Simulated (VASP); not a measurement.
OSZICAR of a VASP run on Ga₃₆N₃₅S:

File OSZICAR:
```
...
RMM:   4    -0.410215193356E+03    0.22208E-05   -0.14058E-05   220   0.865E-03
  24 F= -.41021519E+03 E0= -.41020941E+03  d E =-.263919E-04
       N       E                     dE             d eps       ncg     rms          rms(c)
DAV:   1    -0.410215231745E+03   -0.36169E-04   -0.51921E-03   366   0.183E-01    0.178E-02
RMM:   2    -0.410215241220E+03   -0.94742E-05   -0.11449E-04   364   0.240E-02    0.643E-03
RMM:   3    -0.410215242059E+03   -0.83924E-06   -0.15467E-05   197   0.888E-03    0.477E-03
RMM:   4    -0.410215241836E+03    0.22259E-06   -0.25080E-06   186   0.355E-03
  25 F= -.41021524E+03 E0= -.41020941E+03  d E =-.748722E-04
       N       E                     dE             d eps       ncg     rms          rms(c)
DAV:   1    -0.410215267791E+03   -0.25732E-04   -0.28887E-02   366   0.432E-01    0.396E-02
RMM:   2    -0.410215314764E+03   -0.46973E-04   -0.60896E-04   369   0.550E-02    0.155E-02
RMM:   3    -0.410215320918E+03   -0.61538E-05   -0.10093E-04   344   0.210E-02    0.124E-02
RMM:   4    -0.410215319360E+03    0.15575E-05   -0.11859E-05   218   0.788E-03
  26 F= -.41021532E+03 E0= -.41020956E+03  d E =-.775240E-04
       N       E                     dE             d eps       ncg     rms          rms(c)
DAV:   1    -0.410215323574E+03   -0.26561E-05   -0.11704E-03   396   0.873E-02    0.841E-03
RMM:   2    -0.410215325863E+03   -0.22891E-05   -0.27146E-05   250   0.116E-02    0.297E-03
RMM:   3    -0.410215325978E+03   -0.11550E-06   -0.30443E-06   195   0.412E-03    0.221E-03
RMM:   4    -0.410215325882E+03    0.96425E-07   -0.26125E-07    91   0.165E-03
  27 F= -.41021533E+03 E0= -.41020955E+03  d E =-.840457E-04
       N       E                     dE             d eps       ncg     rms          rms(c)
DAV:   1    -0.410215344316E+03   -0.18338E-04   -0.13070E-02   366   0.291E-01    0.263E-02
RMM:   2    -0.410215366922E+03   -0.22606E-04   -0.29021E-04   369   0.383E-02    0.122E-02
RMM:   3    -0.410215369524E+03   -0.26019E-05   -0.46260E-05   290   0.141E-02    0.840E-03
RMM:   4    -0.410215368725E+03    0.79899E-06   -0.64358E-06   218   0.565E-03
  28 F= -.41021537E+03 E0= -.41020964E+03  d E =-.428432E-04
       N       E                     dE             d eps       ncg     rms          rms(c)
DAV:   1    -0.410215376594E+03   -0.70694E-05   -0.64252E-04   372   0.649E-02    0.570E-03
RMM:   2    -0.410215377819E+03   -0.12255E-05   -0.14826E-05   205   0.867E-03    0.269E-03
RMM:   3    -0.410215377845E+03   -0.25961E-07   -0.13943E-06   177   0.292E-03    0.168E-03
RMM:   4    -0.410215377774E+03    0.71072E-07   -0.82720E-08    54   0.136E-03
  29 F= -.41021538E+03 E0= -.41020963E+03  d E =-.518920E-04
       N       E                     dE             d eps       ncg     rms          rms(c)
DAV:   1    -0.410215397859E+03   -0.20014E-04   -0.10639E-02   366   0.262E-01    0.217E-02
RMM:   2    -0.410215413573E+03   -0.15714E-04   -0.20838E-04   369   0.321E-02    0.990E-03
RMM:   3    -0.410215415454E+03   -0.18808E-05   -0.33178E-05   264   0.119E-02    0.667E-03
RMM:   4    -0.410215415037E+03    0.41648E-06   -0.53824E-06   218   0.501E-03
  30 F= -.41021542E+03 E0= -.41020974E+03  d E =-.372633E-04
       N       E                     dE             d eps       ncg     rms          rms(c)
DAV:   1    -0.410215418421E+03   -0.29669E-05   -0.36273E-04   372   0.486E-02    0.389E-03
RMM:   2    -0.410215419008E+03   -0.58748E-06   -0.78150E-06   193   0.622E-03    0.194E-03
RMM:   3    -0.410215418993E+03    0.14636E-07   -0.50021E-07    99   0.209E-03    0.131E-03
RMM:   4    -0.410215418949E+03    0.44020E-07   -0.20903E-07    76   0.157E-03
  31 F= -.41021542E+03 E0= -.41020973E+03  d E =-.411755E-04
       N       E                     dE             d eps       ncg     rms          rms(c)
DAV:   1    -0.410215473962E+03   -0.54969E-04   -0.47331E-03   366   0.174E-01    0.145E-02
RMM:   2    -0.410215480914E+03   -0.69522E-05   -0.93761E-05   357   0.216E-02    0.667E-03
RMM:   3    -0.410215481704E+03   -0.78952E-06   -0.14539E-05   224   0.812E-03    0.463E-03
RMM:   4    -0.410215481560E+03    0.14399E-06   -0.26417E-06   205   0.341E-03
  32 F= -.41021548E+03 E0= -.41020985E+03  d E =-.626104E-04
       N       E                     dE             d eps       ncg     rms          rms(c)
DAV:   1    -0.410215481858E+03   -0.15448E-06   -0.33397E-05   380   0.148E-02    0.136E-03
RMM:   2    -0.410215481923E+03   -0.64385E-07   -0.98945E-07   133   0.258E-03    0.675E-04
RMM:   3    -0.410215481915E+03    0.81127E-08   -0.99802E-09    18   0.121E-03    0.407E-04
RMM:   4    -0.410215481904E+03    0.10459E-07   -0.92956E-09    16   0.124E-03
  33 F= -.41021548E+03 E0= -.41020984E+03  d E =-.629547E-04
       N       E                     dE             d eps       ncg     rms          rms(c)
DAV:   1    -0.410215505631E+03   -0.23716E-04   -0.15937E-03   366   0.994E-02    0.111E-02
RMM:   2    -0.410215508539E+03   -0.29075E-05   -0.39240E-05   266   0.141E-02    0.475E-03
RMM:   3    -0.410215508807E+03   -0.26796E-06   -0.57725E-06   196   0.532E-03    0.311E-03
RMM:   4    -0.410215508741E+03    0.65771E-07   -0.10608E-06   140   0.234E-03
  34 F= -.41021551E+03 E0= -.41020989E+03  d E =-.268367E-04
       N       E                     dE             d eps       ncg     rms          rms(c)
DAV:   1    -0.410215509767E+03   -0.96061E-06   -0.56546E-05   348   0.189E-02    0.216E-03
RMM:   2    -0.410215509883E+03   -0.11595E-06   -0.14518E-06   172   0.274E-03    0.907E-04
RMM:   3    -0.410215509868E+03    0.15538E-07   -0.19521E-08    39   0.103E-03    0.575E-04
RMM:   4    -0.410215509851E+03    0.16258E-07    0.00000E+00    23   0.109E-03
  35 F= -.41021551E+03 E0= -.41020989E+03  d E =-.279472E-04
       N       E                     dE             d eps       ncg     rms          rms(c)
DAV:   1    -0.410215515279E+03   -0.54118E-05   -0.16309E-03   366   0.995E-02    0.116E-02
RMM:   2    -0.410215518278E+03   -0.29989E-05   -0.39229E-05   265   0.138E-02    0.436E-03
RMM:   3    -0.410215518641E+03   -0.36294E-06   -0.59607E-06   201   0.540E-03    0.304E-03
RMM:   4    -0.410215518623E+03    0.18641E-07   -0.10342E-06   139   0.232E-03
  36 F= -.41021552E+03 E0= -.41020995E+03  d E =-.877123E-05
       N       E                     dE             d eps       ncg     rms          rms(c)
DAV:   1    -0.410215519579E+03   -0.93818E-06   -0.52114E-05   364   0.179E-02    0.222E-03
RMM:   2    -0.410215519691E+03   -0.11202E-06   -0.13673E-06   158   0.263E-03    0.739E-04
RMM:   3    -0.410215519680E+03    0.11500E-07   -0.24054E-08    33   0.112E-03    0.478E-04
RMM:   4    -0.410215519664E+03    0.15611E-07    0.00000E+00    26   0.113E-03
  37 F= -.41021552E+03 E0= -.41020994E+03  d E =-.981296E-05
       N       E                     dE             d eps       ncg     rms          rms(c)
DAV:   1    -0.410215533649E+03   -0.13969E-04   -0.76075E-04   358   0.673E-02    0.792E-03
RMM:   2    -0.410215534990E+03   -0.13410E-05   -0.18248E-05   208   0.924E-03    0.271E-03
RMM:   3    -0.410215535139E+03   -0.14968E-06   -0.24999E-06   169   0.359E-03    0.210E-03
RMM:   4    -0.410215535118E+03    0.21759E-07   -0.37830E-07    78   0.172E-03
  38 F= -.41021554E+03 E0= -.41020999E+03  d E =-.154534E-04
       N       E                     dE             d eps       ncg     rms          rms(c)
DAV:   1    -0.410215540853E+03   -0.57138E-05   -0.13427E-03   366   0.893E-02    0.104E-02
RMM:   2    -0.410215543351E+03   -0.24982E-05   -0.32799E-05   250   0.125E-02    0.369E-03
RMM:   3    -0.410215543735E+03   -0.38345E-06   -0.52537E-06   200   0.502E-03    0.305E-03
RMM:   4    -0.410215543743E+03   -0.79308E-08   -0.94506E-07   137   0.217E-03
  39 F= -.41021554E+03 E0= -.41021004E+03  d E =-.240786E-04
       N       E                     dE             d eps       ncg     rms          rms(c)
DAV:   1    -0.410215562859E+03   -0.19124E-04   -0.32194E-04   412   0.431E-02    0.504E-03
RMM:   2    -0.410215563430E+03   -0.57133E-06   -0.82439E-06   192   0.635E-03    0.203E-03
RMM:   3    -0.410215563498E+03   -0.67696E-07   -0.11304E-06   150   0.251E-03    0.162E-03
RMM:   4    -0.410215563479E+03    0.18739E-07   -0.12544E-07    53   0.138E-03
  40 F= -.41021556E+03 E0= -.41021008E+03  d E =-.197366E-04
       N       E                     dE             d eps       ncg     rms          rms(c)
DAV:   1    -0.410215570472E+03   -0.69739E-05   -0.23981E-04   356   0.373E-02    0.436E-03
RMM:   2    -0.410215570967E+03   -0.49442E-06   -0.65942E-06   190   0.564E-03    0.178E-03
RMM:   3    -0.410215571027E+03   -0.60922E-07   -0.84618E-07   132   0.223E-03    0.144E-03
RMM:   4    -0.410215571012E+03    0.15141E-07   -0.82611E-08    46   0.134E-03
  41 F= -.41021557E+03 E0= -.41021010E+03  d E =-.272695E-04
       N       E                     dE             d eps       ncg     rms          rms(c)
DAV:   1    -0.410215588951E+03   -0.17923E-04   -0.33836E-04   374   0.443E-02    0.540E-03
RMM:   2    -0.410215589676E+03   -0.72491E-06   -0.99210E-06   191   0.698E-03    0.233E-03
RMM:   3    -0.410215589761E+03   -0.85030E-07   -0.14161E-06   159   0.275E-03    0.183E-03
RMM:   4    -0.410215589737E+03    0.23796E-07   -0.21001E-07    61   0.146E-03
  42 F= -.41021559E+03 E0= -.41021014E+03  d E =-.187247E-04
```

Q: Which electronic solver shows in the log?

A: Each ionic step shown in full opens with a blocked Davidson iteration (DAV) and goes on with RMM-DIIS (RMM). The INCAR had ALGO = Fast.

Q: Can the final energy be trusted as converged?

A: The run converged. It stopped with EDIFF = 1E-5, NELM = 100, NSW = 60 and EDIFFG = -0.03 after 42 ionic steps (PBE GGA, plane waves, VASP's PBE PAW potentials (set 64)).  The cell is charged, with a uniform compensating background. The supercell is sampled at Γ alone, which is coarse: total energies, pressure and levels can be off, energies of defects by several tenths of an eV.

The cell is a supercell with a defect, built from GaN (wurtzite): S_N, charge -3. The run is not spin-polarised, so no state with unpaired spins was tried.
